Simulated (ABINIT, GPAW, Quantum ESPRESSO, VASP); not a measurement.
# One structure in several programs: LaNi₂B₂C (I4/mmm, 6 atoms in the cell)

Self-consistent single point, at a second geometry (lattice scaled by 0.98). First geometry:

```yaml
crystal:
  lattice:
    - [-1.88921, 1.88921, 4.90920]
    - [1.88921, -1.88921, 4.90920]
    - [1.88921, 1.88921, -4.90920]
  atoms:
    - { symbol: La, position: [0.00000, 0.00000, 0.00000] }
    - { symbol: Ni, position: [0.75000, 0.25000, 0.50000] }
    - { symbol: Ni, position: [0.25000, 0.75000, 0.50000] }
    - { symbol: B, position: [0.34813, 0.34813, 0.00000] }
    - { symbol: B, position: [0.65187, 0.65187, 0.00000] }
    - { symbol: C, position: [0.50000, 0.50000, 0.00000] }
```

Shared settings, as Quantum ESPRESSO writes them: occupations = smearing; smearing = fd; degauss = 0.0073499 Ry; K_POINTS = automatic 8 8 8 0 0 0. Potentials and cutoffs stand in the table.

| code | model | ΔF from the first geometry (meV/atom) | pressure (GPa) | largest force (eV/Å) | cutoff |
|---|---|---|---|---|---|
| ABINIT | LDA (PW92), PAW (JTH v2.0 LDA PAW) | -11.5 | -1.36 | 0.523 | 60 Ry |
| GPAW | LDA (Perdew-Wang 92), GPAW PAW datasets LDA (gpaw-data 1.0.1) | -11.7 | – | 0.523 | 950 eV |
| VASP | LDA (PZ), VASP's LDA PAW potentials (set 64) | -13.4 | 2.29 | 0.538 | 400 eV |
| Quantum ESPRESSO | LDA (PZ), GBRV 1.5 ultrasoft (LDA) pseudopotentials | -12.4 | 2.97 | 0.544 | 50 Ry |

For ABINIT (by 4.4 GPa) and VASP (by 0.5 GPa) the energy change implies a higher mean pressure, against the two pressures, than for Quantum ESPRESSO. Finite-basis (Pulay) stress is one possible cause, which these rows alone don't prove.

A dash marks a value that a program does not give, or that is left out as unsure.

On ABINIT's run: spin polarisation is off.

The spread over the programs that give each value: ΔF from the first geometry within 1.9 meV/atom; pressure within 4.33 GPa; largest force within 0.021 eV/Å.

The pressure of GPAW is left out: its cutoff lies under the one at which its stress was checked. The same LDA comes in different parametrisations, which differ slightly. In the pressure, ABINIT (by 3.65) lies more than 1 GPa from the median of the plane-wave programs.

VASP's run is marked for a possible Pulay error in its stress at this cutoff; no cutoff test was made.

The starting cell comes from a database of computed structures (which also holds hypothetical and non-ambient phases and stackings), without a prior relaxation at this level. For this run, on top of that: lattice scaled by 0.98.

Left out of this page: unnamed code, Elk and FLEUR (not drawn, or without a comparable value).
